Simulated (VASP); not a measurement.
Given:

```
CELL_PARAMETERS angstrom
     -1.59075     1.59075     2.91565
      1.59075    -1.59075     2.91565
      1.59075     1.59075    -2.91565
ATOMIC_POSITIONS crystal
  Sn 0.00000 0.00000 0.00000
```

These are PBEsol GGA, VASP's PBE PAW potentials (set 64) (plane waves; VASP) values and carry that method's errors. Numerical set-up: 300 eV cut-off, 12×12×12 Γ-centred mesh, Gaussian smearing of 0.20 eV, potentials Sn_d.

At this cut-off the stress carries a Pulay error, which pulls relaxed volumes low. Energy and stress use the plane-wave basis of the starting cell.

Question: The ions, cell shape and volume are relaxed. What does this cell relax into?

Answer: 
```
CELL_PARAMETERS angstrom
     -1.59159     1.59159     2.59543
      1.59159    -1.59159     2.59543
      1.59159     1.59159    -2.59543
ATOMIC_POSITIONS crystal
  Sn 0.00000 0.00000 0.00000
```
Space group I4/mmm (139), at a tolerance of 0.03 Å.

Question: How do energy and volume change from the first to the last step?

Answer: The energy (σ→0) changes by -79.1 meV/atom and the volume by -10.9 %, in 10 ionic steps.

| step | E(σ→0) (eV) | max force (eV/Å) | pressure (GPa) | volume (Å³) |
|---|---|---|---|---|
| 1 | -4.1613 | 0.000 | -4.65 | 29.51 |
| 2 | -4.2260 | 0.000 | 0.90 | 25.99 |
| 3 | -4.2261 | 0.000 | 0.66 | 26.10 |
| 4 | -4.2358 | 0.000 | 0.38 | 26.12 |
| 5 | -4.2402 | 0.000 | 0.45 | 26.10 |
| 6 | -4.2402 | 0.000 | 0.44 | 26.10 |
| 7 | -4.2401 | 0.000 | 0.45 | 26.09 |
| 8 | -4.2401 | 0.000 | 0.48 | 26.10 |
| 9 | -4.2403 | 0.000 | -0.36 | 26.48 |
| 10 | -4.2405 | 0.000 | 0.01 | 26.30 |

The structure comes from an Sn entry (I4/mmm) of the Crystallography Open Database. It is neither white tin (I4₁/amd) nor grey tin (diamond structure): its cell edges look like those of white tin with a and c exchanged, so treat it as a hypothetical phase. This run relaxes it. Symmetry was kept, so distortions that lower it aren't found. The run is one of a series of settings (EDIFFG = -0.01, IBRION = 2, ISIF = 3, NSW = 50 against the base run), some of them coarse on purpose.
